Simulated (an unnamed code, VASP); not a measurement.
# InS: VASP beside the unnamed code, part 2 of 3

Aim: how closely do two programs agree when they are given the same cell, functional and k mesh? The cell is taken from a series of runs on this material, whose earlier steps may have relaxed, scaled, displaced or heated it; both programs get it as it stands.

VASP 6.6.1 and the unnamed code.

So far: Set-up; VASP: zone-centre phonons, PBEsol, pair 1.

## 2. VASP: zone-centre phonons, PBEsol, pair 1 (continued)

Level of this step: PBEsol; plane waves and PAW (In_d, S) (VASP).

Numbers of over 12 decimals in the logs are rounded to 6 here.

OUTCAR, selected parts (step 2):

```text
ion  position               nearest neighbor table
   1  0.333  0.665  0.368-   3 2.51   3 2.51   3 2.51   2 2.78
   2  0.333  0.665  0.285-   4 2.51   4 2.51   4 2.51   1 2.78
   3  0.667  0.335  0.403-   1 2.51   1 2.51   1 2.51
   4  0.667  0.335  0.250-   2 2.51   2 2.51   2 2.51

  LATTYP: Found a base centered orthorhombic cell.
 ALAT       =     3.8442011710
 B/A-ratio  =     1.7147302995
 C/A-ratio  =     8.7664506879

 Subroutine GETGRP returns: Found  4 space group operations
 (whereof  2 operations were pure point group operations)

The static configuration has the point symmetry C_1h.
 The point group associated with its full space group is C_2v.

 Found     25 irreducible k-points:

   k-points           NKPTS =     25   k-points in BZ     NKDIM =     25   number of bands    NBANDS=     25

   dimension x,y,z NGX =    28 NGY =   28 NGZ =  250
   dimension x,y,z NGXF=    56 NGYF=   56 NGZF=  500

   ENCUT  =  500.0 eV  36.75 Ry    6.06 a.u.   7.01  6.96 61.44*2*pi/ulx,y,z

   NELECT =      38.0000    total number of electrons

 k-points in reciprocal lattice and weights: Automatic mesh
   0.00000000  0.00000000  0.00000000       0.012
   0.11111111 -0.00000000  0.00000000       0.049
   0.22222222  0.00000000  0.00000000       0.049
   0.33333333  0.00000000  0.00000000       0.049
   0.44444444  0.00000000  0.00000000       0.049
   0.00000000  0.11111111  0.00000000       0.025
   0.11111111  0.11111111  0.00000000       0.049
   0.22222222  0.11111111  0.00000000       0.049
   0.33333333  0.11111111  0.00000000       0.049
[...]
0.00000000  0.44444444  0.00000000       0.025
   0.11111111  0.44444444  0.00000000       0.025

 average (electrostatic) potential at core
       1-103.9514       2-103.9514       3 -94.4481       4 -94.4481

  Total        0.1116423      0.4582735     -0.0300034      0.0000000      0.0000000      0.0000000
  in kB        0.4189203      1.7195999     -0.1125832      0.0000000      0.0000000      0.0000000
  external PRESSURE =       0.6753123 kB  Pullay stress =       0.0000000 kB

  energy-cutoff  :      500.00
  volume of cell :      426.98
      direct lattice vectors                 reciprocal lattice vectors
     3.844201171  0.000000000  0.000000000     0.260132068  0.151704363  0.000000000
    -1.922100585  3.295884113  0.000000000     0.000000000  0.303408726  0.000000000
     0.000000000  0.000000000 33.700000000     0.000000000  0.000000000  0.029673591

 POSITION                                       TOTAL-FORCE (eV/Angst)
 -----------------------------------------------------------------------------------
     -0.00000      2.19299     12.38814         0.000000     -0.000119     -0.006547
     -0.00000      2.19299      9.61186         0.000000     -0.000119      0.006547
      1.92210      1.10289     13.58705        -0.000000      0.000119      0.005166
      1.92210      1.10289      8.41295        -0.000000      0.000119     -0.005166
 -----------------------------------------------------------------------------------
    total drift:                               -0.000000     -0.000638     -0.000193

 Eigenvectors and eigenvalues of the dynamical matrix
 ----------------------------------------------------

   1 f  =    8.808618 THz    55.346182 2PiTHz  293.823885 cm-1    36.429502 meV
             X         Y         Z           dx          dy          dz
     -0.000000  2.192992 12.388143     0.000000    0.009563    0.405364
     -0.000000  2.192992  9.611857     0.000000    0.009563   -0.405364
      1.922101  1.102892 13.587055    -0.000000   -0.017961   -0.579022
      1.922101  1.102892  8.412945    -0.000000   -0.017961    0.579022

   2 f  =    8.547512 THz    53.705601 2PiTHz  285.114306 cm-1    35.349653 meV
             X         Y         Z           dx          dy          dz
     -0.000000  2.192992 12.388143     0.000000    0.010722    0.329736
     -0.000000  2.192992  9.611857     0.000000   -0.010722    0.329736
      1.922101  1.102892 13.587055    -0.000000   -0.022364   -0.625027
      1.922101  1.102892  8.412945    -0.000000    0.022364   -0.625027

   3 f  =    7.568571 THz    47.554736 2PiTHz  252.460366 cm-1    31.301082 meV
             X         Y         Z           dx          dy          dz
     -0.000000  2.192992 12.388143    -0.329581   -0.000000    0.000000
     -0.000000  2.192992  9.611857    -0.329581   -0.000000   -0.000000
      1.922101  1.102892 13.587055     0.625601    0.000000   -0.000000
      1.922101  1.102892  8.412945     0.625601    0.000000    0.000000

   4 f  =    7.566963 THz    47.544632 2PiTHz  252.406722 cm-1    31.294431 meV
             X         Y         Z           dx          dy          dz
     -0.000000  2.192992 12.388143    -0.000000    0.329913   -0.012369
     -0.000000  2.192992  9.611857    -0.000000    0.329913    0.012369
      1.922101  1.102892 13.587055     0.000000   -0.625094    0.016180
      1.922101  1.102892  8.412945     0.000000   -0.625094   -0.016180

   5 f  =    7.509721 THz    47.184970 2PiTHz  250.497336 cm-1    31.057697 meV
             X         Y         Z           dx          dy          dz
     -0.000000  2.192992 12.388143    -0.308145   -0.000000    0.000000
     -0.000000  2.192992  9.611857     0.308145    0.000000    0.000000
      1.922101  1.102892 13.587055     0.636433    0.000000   -0.000000
      1.922101  1.102892  8.412945    -0.636433   -0.000000   -0.000000

   6 f  =    7.505986 THz    47.161502 2PiTHz  250.372748 cm-1    31.042250 meV
             X         Y         Z           dx          dy          dz
     -0.000000  2.192992 12.388143     0.000000   -0.309295    0.011609
     -0.000000  2.192992  9.611857    -0.000000    0.309295    0.011609
      1.922101  1.102892 13.587055    -0.000000    0.635391   -0.021917
      1.922101  1.102892  8.412945     0.000000   -0.635391   -0.021917

   7 f  =    4.054479 THz    25.475041 2PiTHz  135.242850 cm-1    16.767969 meV
             X         Y         Z           dx          dy          dz
     -0.000000  2.192992 12.388143    -0.000000   -0.000107   -0.579247
     -0.000000  2.192992  9.611857     0.000000   -0.000107    0.579247
      1.922101  1.102892 13.587055     0.000000    0.000908   -0.405551
      1.922101  1.102892  8.412945    -0.000000    0.000908    0.405551

   8 f  =    1.249477 THz     7.850698 2PiTHz   41.678077 cm-1     5.167421 meV
             X         Y         Z           dx          dy          dz
     -0.000000  2.192992 12.388143     0.000000   -0.635784    0.000238
     -0.000000  2.192992  9.611857    -0.000000    0.635784    0.000238
      1.922101  1.102892 13.587055     0.000000   -0.309481    0.000293
      1.922101  1.102892  8.412945    -0.000000    0.309481    0.000293

   9 f  =    1.239944 THz     7.790796 2PiTHz   41.360069 cm-1     5.127993 meV
             X         Y         Z           dx          dy          dz
     -0.000000  2.192992 12.388143    -0.636433   -0.000000   -0.000000
     -0.000000  2.192992  9.611857     0.636433    0.000000   -0.000000
      1.922101  1.102892 13.587055    -0.308145   -0.000000   -0.000000
      1.922101  1.102892  8.412945     0.308145    0.000000   -0.000000

  10 f/i=    0.004519 THz     0.028396 2PiTHz    0.150751 cm-1     0.018691 meV
             X         Y         Z           dx          dy          dz
     -0.000000  2.192992 12.388143    -0.000000   -0.625353   -0.000228
     -0.000000  2.192992  9.611857    -0.000000   -0.625353    0.000228
      1.922101  1.102892 13.587055    -0.000000   -0.330051   -0.000249
      1.922101  1.102892  8.412945    -0.000000   -0.330051    0.000249

  11 f/i=    0.006094 THz     0.038287 2PiTHz    0.203258 cm-1     0.025201 meV
             X         Y         Z           dx          dy          dz
     -0.000000  2.192992 12.388143     0.000000   -0.000330   -0.625411
     -0.000000  2.192992  9.611857     0.000000    0.000330   -0.625411
      1.922101  1.102892 13.587055     0.000000   -0.000115   -0.329940
      1.922101  1.102892  8.412945     0.000000    0.000115   -0.329940

  12 f/i=    0.009702 THz     0.060960 2PiTHz    0.323625 cm-1     0.040124 meV
             X         Y         Z           dx          dy          dz
     -0.000000  2.192992 12.388143     0.625601   -0.000000    0.000000
     -0.000000  2.192992  9.611857     0.625601   -0.000000    0.000000
      1.922101  1.102892 13.587055     0.329581   -0.000000    0.000000
      1.922101  1.102892  8.412945     0.329581   -0.000000    0.000000

 ELASTIC MODULI CONTR FROM IONIC RELAXATION (kBar)
 Direction    XX          YY          ZZ          XY          YZ          ZX
 --------------------------------------------------------------------------------
 XX         -98.3067    -38.3396    -72.7191     -0.0000      0.0000     -0.0000
 YY         -38.3396    -99.2483    -72.0807     -0.0000     -0.0000      0.0000
 ZZ         -72.7191    -72.0807   -243.1237     -0.0000      0.0000     -0.0000
 XY          -0.0000     -0.0000     -0.0000    -26.9094      0.0000     -0.0000
 YZ           0.0000     -0.0000      0.0000      0.0000    -83.2954     -0.0000
 ZX          -0.0000      0.0000     -0.0000     -0.0000     -0.0000    -99.7112
 --------------------------------------------------------------------------------
```

## 3. The unnamed code: zone-centre phonons, PBEsol, pair 1

The unnamed code runs on its PAW soft_1 files.

The same cell, functional and mesh now go to the unnamed code, which takes its cutoff from its data sets.

Input file input.yaml:

```yaml
crystal:
  lattice:
    - [3.844201171, 0.0, 0.0]
    - [-1.9221005855, 3.2958841126, 0.0]
    - [0.0, 0.0, 33.7]
  atoms:
    - { symbol: In, position: [0.3326865262, 0.6653730525, 0.3676006855] }
    - { symbol: In, position: [0.3326865262, 0.6653730525, 0.2852183056] }
    - { symbol: S, position: [0.6673134738, 0.3346269475, 0.4031767035] }
    - { symbol: S, position: [0.6673134738, 0.3346269475, 0.2496422876] }
  periodic: [true, true, false]
kpoints:
  mp_grid: { grid: [9, 9, 1] }
hamiltonian:
  xc: pbesol
  pseudopotentials: { kind: paw, paw: { folder: soft_1 }, xc_functional: pbe }
scf:
  occupations: { method: fixed }
output:
  eigenvalues: true
phonons:
  method: dfpt
```

Started as:

```sh
> dft run input.yaml --threads 4 --pin off --max-ram 16384MiB --backend cpu --events-out ev --progress --plain --runs-dir out
```

Log:

```text
Warning: crystal.symmetry: narrowed to the stabiliser of the run's FFT grids — unitary ops 4 → 2. A phonons.method: dfpt run fills in the rows of the dynamical matrix that it does not solve by its symmetry operations, which is exact only for operations that map its FFT grids onto themselves: filled in by any other, the frequencies could depend on the order in which like atoms are typed, or, by more than the grids' own error, on where the crystal sits among the grids' points. Excluded: 2 operations. The run can therefore solve more perturbations, solve them on more k-points, or both, and cost more. [rest of the remark cut]
Engine: dft, aarch64-unknown-linux-gnu
Pseudopotentials: kind: paw
Pseudopotential: In, paw, valence charge 13, recommended cutoff 420 eV (normal), soft_1/In.paw
Pseudopotential: S, paw, valence charge 6, recommended cutoff 420 eV (normal), soft_1/S.paw
Functional definition: PBEsol
  exchange = pbesol_x
  correlation = pbesol_c
Crystal: 4 atoms, lattice volume = 426.980 Å³
Basis set: ecut = 420 eV, 8333 PW (Γ), exchange–correlation on 54×54×480 points (8 copies of the dense FFT grid, shifted against one another)
Bands: 23, of which v1, the nominal top of the filled ones, is band 19 counted from 1 (18 counted from 0)
Symmetry: 4 space group operations
k-points: 25 of 81 (irreducible under 2 space group operations, time reversal used)
Non-local potential: In, projectors of the file, l = 0: 2, l = 1: 2, l = 2: 2, l = 3: 1
Non-local potential: S, projectors of the file, l = 0: 2, l = 1: 2, l = 2: 1
PAW form: soft (Blöchl's): semilocal exchange-correlation on the pseudo side does not see the compensation charge
PAW frozen core: In, regenerated for the run's functional, and the local potential with it (the file was generated under x = pbe(κ = 0.804, μ = 0.219515), c = pbe(β = 0.066725))
PAW frozen core: S, regenerated for the run's functional, and the local potential with it (the file was generated under x = pbe(κ = 0.804, μ = 0.219515), c = pbe(β = 0.066725))
PAW one-centre angular grid: In, 590 points (default); XC on 64 Gauss nodes
PAW one-centre angular grid: S, 110 points (default); XC on 64 Gauss nodes
Initial density: superposition of atomic densities (neutral atoms: chi_scale 0, normalization atom)
Initial wavefunctions: pseudopotential atomic-orbital guess
Functional: x = pbesol(κ = 0.804, μ = 0.123457), c = pbesol(β = 0.046)
SCF iter   1: F=—  HF=-12823.536231 eV  |F-HF|=—  |Δ(HF+E_count)|=         —  Δρ=1.79e-2  dr2=2.71e0  ethr=3.10e-3  ⟨swp⟩=7.2  Hψ=3261  notcnv=0  defer=48
preconditioner: auto → Resta (q_TF=auto, 1.823 Å⁻¹)  ε∞=1.7  [insulator: Δε(μ)=2.123 eV  Ē_g=13.071 eV  n_scr=18 (ndim 8)  ℏωp=11.1 eV  f_vac=0.730  ε∞_Penn≈1.7  vacuum switching on, ρ_ref=1.2e-2 e/Å³]
SCF iter   2: F=—  HF=-12822.927983 eV  |F-HF|=—  |Δ(HF+E_count)|=   6.08e-1  Δρ=9.30e-3  dr2=7.75e-1  ethr=3.10e-3  ⟨swp⟩=5.0  Hψ=1741  notcnv=0  defer=49
SCF iter   3: F=—  HF=-12822.816371 eV  |F-HF|=—  |Δ(HF+E_count)|=   1.12e-1  Δρ=4.78e-3  dr2=1.21e-1  ethr=2.04e-3  ⟨swp⟩=4.8  Hψ=1381  notcnv=0  defer=50
SCF iter   4: F=—  HF=-12822.801884 eV  |F-HF|=—  |Δ(HF+E_count)|=   1.45e-2  Δρ=1.97e-3  dr2=1.51e-2  ethr=3.17e-4  ⟨swp⟩=3.6  Hψ=1202  notcnv=0  defer=50
SCF iter   5: F=—  HF=-12822.800493 eV  |F-HF|=—  |Δ(HF+E_count)|=   1.39e-3  Δρ=3.52e-4  dr2=5.86e-4  ethr=3.98e-5  ⟨swp⟩=3.4  Hψ=1123  notcnv=0  defer=50
SCF iter   6: F=—  HF=-12822.800541 eV  |F-HF|=—  |Δ(HF+E_count)|=   4.80e-5  Δρ=5.86e-5  dr2=1.28e-5  ethr=1.54e-6  ⟨swp⟩=3.1  Hψ=1557  notcnv=0  defer=50
SCF iter   7: F=—  HF=-12822.800545 eV  |F-HF|=—  |Δ(HF+E_count)|=   4.56e-6  Δρ=1.36e-5  dr2=1.66e-6  ethr=3.36e-8  ⟨swp⟩=3.0  Hψ=1305  notcnv=0  defer=50
SCF iter   8: F=—  HF=-12822.800584 eV  |F-HF|=—  |Δ(HF+E_count)|=   3.85e-5  Δρ=3.34e-6  dr2=6.73e-8  ethr=4.38e-9  ⟨swp⟩=3.2  Hψ=1180  notcnv=0  defer=49
SCF iter   9: F=—  HF=-12822.800584 eV  |F-HF|=—  |Δ(HF+E_count)|=   5.80e-9  Δρ=3.72e-7  dr2=1.22e-9  ethr=1.77e-10  ⟨swp⟩=3.4  Hψ=1401  notcnv=0  defer=49
SCF iter  10: F=-12822.800584 eV  HF=-12822.800584 eV  |F-HF|=3.27e-11  |Δ(HF+E_count)|=  3.31e-10  Δρ=8.79e-8  dr2=3.78e-11  ethr=1.00e-12  ⟨swp⟩=23.0  Hψ=7016  notcnv=0
SCF 1 converged in 10 iterations: F = -12822.800584 eV  dr2 = 3.78e-11
  greatest PAW one-centre occupation: 0.982 electrons in one spin orbital (limit 2), on the In atom at site 1 (counted from 0), in its partial waves of l = 2
DFPT response loops at Γ: preconditioner auto → none (the input reference at scf.mixing.eps_inf says where Resta's filter doesn't serve); β = 0.50; Broyden in place of MSR1
SCF converged after 10 iterations
Free energy (F): -12822.800584 eV
Harris-Foulkes:  -12822.800584 eV  (|F-HF|=3.27e-11)
Internal energy: -12822.800584 eV  (E = F + TS)
E sigma→0 (E₀):  -12822.800584 eV
Fermi energy:    -6.438068 eV
--- Per-component energies (eV) ---
  E_band       = -596.574483
  E_kinetic    = 648.040957
  E_local      = -66718.091389  (includes V_loc(G=0)·N_el)
  E_nonlocal   = 726.864637
  E_hartree    = 32832.288833
  E_xc         = -458.166795
  E_vxc        = -342.812818  (∫ρ·V_xc dr)
  E_paw        = -9461.448608  (= ΣΔE_a)
  E_vpaw       = -575.153581  (= ΣTr[D̂ρ^β])
  E_aug_tail   = 0.000280  (compensation charges beyond the density's cutoff)
  E_ewald      = 29607.115797
  E_core_change = 0.595706  (= ΣΔE_core)
  E_smearing   = -0.000000  (= −TS)
  E_closure    = -0.000000  (closes the sum)
  Σ components = -12822.800584   (vs F -12822.800584, Δ=0.00e0)
--- Band table (eV; the first three rows and the last of 25) ---
  k-point 0: bands = [... 15 lower, -7.0478, -7.0409, -6.9852, -6.5404, -4.4695, -3.0883, -0.7462, -0.6710]
  k-point 1: bands = [... 15 lower, -7.5817, -7.2571, -7.1755, -6.4718, -3.9535, -2.5376, -1.3703, -0.6351]
  k-point 2: bands = [... 15 lower, -8.2589, -7.6052, -7.4879, -6.4456, -3.3661, -2.9133, -1.2332, -1.1058]
  k-point 24: bands = [... 15 lower, -8.8590, -8.6369, -8.0755, -6.7825, -3.1981, -2.8863, -1.9459, -0.8573]
--- Phonons (Γ-DFPT): 12 representative perturbations + reference, on 25 of 81 k-points (Σ response iterations 45) ---
  ASR residual: 1.432e-4 → 0.000e0 eV/Å²; symmetrization residual: 1.027e-5 eV/Å²
  The last average, over the group as it would stand without the narrowing to the FFT grids, took up to 5.411e-6 eV/Å² of the zone centre's force constants
  ASR residual per site (eV/Å²): 6.84e-5 6.58e-5 1.43e-4 1.36e-4
  Γ frequencies (cm⁻¹): 0.00 0.00 0.00 42.08 42.36 135.15 251.50 251.55 253.60 253.66 285.02 292.99
  non-analytic LO–TO correction: not included (Born effective charges unavailable; polar crystals: no LO–TO splitting at Γ)
```

The job ended after 98 s (4 threads of Arm Neoverse V1, shared host; peak memory 1.4 GiB).

Reading the cycles: dr2 is the Hartree energy of the density residual (eV), the measure of convergence; HF is the Harris–Foulkes estimate of the energy, which meets the free energy F at convergence.

## 4. Differences

Known differences besides the potentials themselves: fixed occupations in the unnamed code, narrow Gaussian smearing in VASP; the unnamed code cuts the interaction across the vacuum, VASP repeats the sheet without a dipole correction; the cutoff is 420 eV in the unnamed code and 500 eV in VASP; the unnamed code makes its cores anew for this functional, VASP keeps those of its PBE data sets. Total energies have different zeros and are not compared.

Both answers:

| quantity | unnamed code | VASP | difference |
| --- | --- | --- | --- |
| optical mode 1 (cm⁻¹) | 42.1 | 41.4 | +0.7 |
| optical mode 2 (cm⁻¹) | 42.4 | 41.7 | +0.7 |
| optical mode 3 (cm⁻¹) | 135.2 | 135.2 | -0.07 % |
| optical mode 4 to 5 (cm⁻¹) | 251.5 | 250.4 | +0.45 % |
| optical mode 6 to 7 (cm⁻¹) | 253.6 | 252.4 | +0.47 % |
| optical mode 8 (cm⁻¹) | 285.0 | 285.1 | -0.03 % |
| optical mode 9 (cm⁻¹) | 293.0 | 293.8 | -0.28 % |

Modes are paired by rising frequency, not by their patterns, so a pair may set unlike modes beside each other; they are those without the splitting of longitudinal modes. Where the cell holds vacuum, a pressure given here is an average over it and none of the material.

[end of part 2 of 3]

[Lines on the potential files, build, host, timing and source positions are cut from VASP's logs without a mark.]

[Logs are printed without paths, hosts, clocks, repeated set-up lines and the standing remarks that a program may print on its own settings, such as how far it seeks lower states.]

[Hosts, paths, dates, database ids (printed as entryN), source tags and the programs' standing remarks are cut or masked in the printed files.]

[VASP runs that did not converge can be left out without a line of their own.]
